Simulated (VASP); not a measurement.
Level of theory: LDA (Ceperley-Alder, Perdew-Zunger), VASP's LDA PAW potentials (set 64) (plane waves; VASP).

The input files of a VASP run:

File POSCAR:
```
PbS
1.0
  0.0000000000   2.9224228572   2.9224228572
  2.9224228572   0.0000000000   2.9224228572
  2.9224228572   2.9224228572   0.0000000000
Pb S
1 1
direct
  0.0000000000   0.0000000000   0.0000000000
  0.5000000000   0.5000000000   0.5000000000
```

INCAR:
```
! general
SYSTEM  = PbS
PREC    = Accurate
ENCUT   = 520
LREAL   = .FALSE.   ! projection in real space or not
LASPH   = .TRUE.   ! aspherical one-centre terms

! electronic loop
EDIFF   = 1E-7
NELM    = 100
ALGO    = Normal   ! blocked Davidson
LMAXMIX = 4

! smearing
ISMEAR  = -5

! ions
ISIF    = 2

! output
LWAVE   = .FALSE.
LCHARG  = .TRUE.
LORBIT  = 11   ! lm-projected
NEDOS   = 601   ! DOS grid
```

### KPOINTS
```
K-points
0
Gamma
  9 9 9
0 0 0
```

POTCAR, in this order: Pb_d S (LDA.64 set). Program: vasp_std.

Output of the run:

### OSZICAR
```
       N       E                     dE             d eps       ncg     rms          rms(c)
DAV:   1     0.160473204740E+03    0.16047E+03   -0.99348E+03   980   0.152E+03
DAV:   2     0.262604684797E+01   -0.15785E+03   -0.15487E+03  1058   0.366E+02
DAV:   3    -0.101062799171E+02   -0.12732E+02   -0.12666E+02  1274   0.106E+02
DAV:   4    -0.104111148751E+02   -0.30483E+00   -0.30468E+00  1080   0.193E+01
DAV:   5    -0.104235354038E+02   -0.12421E-01   -0.12420E-01  1472   0.384E+00    0.485E+00
DAV:   6    -0.100106450392E+02    0.41289E+00   -0.12727E+00  1494   0.940E+00    0.342E+00
DAV:   7    -0.100033015786E+02    0.73435E-02   -0.11332E-01  1034   0.198E+00    0.181E+00
DAV:   8    -0.100000272523E+02    0.32743E-02   -0.10491E-02  1160   0.125E+00    0.115E-01
DAV:   9    -0.999973876183E+01    0.28849E-03   -0.18777E-03  1470   0.417E-01    0.763E-02
DAV:  10    -0.999976303067E+01   -0.24269E-04   -0.12943E-04  1046   0.904E-02    0.385E-02
DAV:  11    -0.999975850543E+01    0.45252E-05   -0.21237E-05  1234   0.599E-02    0.126E-02
DAV:  12    -0.999975846977E+01    0.35664E-07   -0.98107E-07  1370   0.135E-02
   1 F= -.99997585E+01 E0= -.99997585E+01  d E =0.000000E+00
```

### OUTCAR
```
------------------------ aborting loop because EDIFF is reached ----------------------------------------
  FORCE on cell =-STRESS in cart. coord.  units (eV):
  Direction    XX          YY          ZZ          XY          YZ          ZX
  --------------------------------------------------------------------------------------
  Total        0.0130064      0.0130064      0.0130064      0.0000000      0.0000000     -0.0000000
  in kB        0.4174524      0.4174524      0.4174524      0.0000000      0.0000000     -0.0000000
  external PRESSURE =       0.4174524 kB  Pullay stress =       0.0000000 kB
  volume of cell :       49.92
      direct lattice vectors                 reciprocal lattice vectors
     0.000000000  2.922422857  2.922422857    -0.171090915  0.171090915  0.171090915
     2.922422857  0.000000000  2.922422857     0.171090915 -0.171090915  0.171090915
     2.922422857  2.922422857  0.000000000     0.171090915  0.171090915 -0.171090915
  FREE ENERGIE OF THE ION-ELECTRON SYSTEM (eV)
  ---------------------------------------------------
  free  energy   TOTEN  =        -9.9997584698 eV

  energy  without entropy=       -9.9997584698  energy(sigma->0) =       -9.99975847

 total charge

# of ion       s       p       d       tot
------------------------------------------
    1        1.480   0.553   9.846  11.878
    2        1.353   2.324   0.000   3.678
--------------------------------------------------
tot          2.833   2.877   9.846  15.556
```
(Selected blocks of OUTCAR.)

### OUTCAR
```
 val. band max:        5.9640284858   @ k =   0.4444   0.0000   0.0000

 cond. band min:       6.6187092597   @ k =   0.4444   0.0000   0.0000


 Fermi energy:         6.0025539405

 k-point     1 :       0.0000    0.0000    0.0000
  band No.  band energies     occupation
      1     -10.6651      2.00000
      2     -10.6651      2.00000
      3     -10.6651      2.00000
      4     -10.6575      2.00000
      5     -10.6575      2.00000
      6      -7.7880      2.00000
      7       0.1965      2.00000
      8       3.8092      2.00000
      9       3.8092      2.00000
     10       3.8092      2.00000
     11      11.3958      0.00000
     12      11.3958      0.00000
     13      11.3958      0.00000
     14      12.7283      0.00000

 k-point     2 :       0.1111    0.0000    0.0000
  band No.  band energies     occupation
      1     -10.6645      2.00000
      2     -10.6645      2.00000
      3     -10.6645      2.00000
      4     -10.6560      2.00000
      5     -10.6560      2.00000
      6      -7.6724      2.00000
      7      -0.2333      2.00000
      8       3.8462      2.00000
      9       3.8462      2.00000
     10       4.1360      2.00000
     11      10.2826      0.00000
     12      10.6873      0.00000
     13      10.6873      0.00000
     14      12.6896      0.00000

 k-point     3 :       0.2222    0.0000    0.0000
  band No.  band energies     occupation
      1     -10.6748      2.00000
      2     -10.6748      2.00000
      3     -10.6635      2.00000
      4     -10.6405      2.00000
      5     -10.6405      2.00000
      6      -7.3425      2.00000
      7      -1.1748      2.00000
      8       3.9533      2.00000
      9       3.9533      2.00000
     10       4.7798      2.00000
     11       8.7484      0.00000
     12       9.5325      0.00000
     13       9.5325      0.00000
     14      12.7560      0.00000

 k-point     4 :       0.3333    0.0000    0.0000
  band No.  band energies     occupation
...
```

Unless said otherwise, spin-orbit coupling is left out, though it shifts the bands of the heavy elements here.

The compound is PbS in the rock salt structure. It was relaxed first. Its band edges lie at L (0.5 0 0), which the Γ-centred 9 × 9 × 9 mesh misses, so the printed band edges, taken at the nearest mesh point, give too wide a gap for this level.
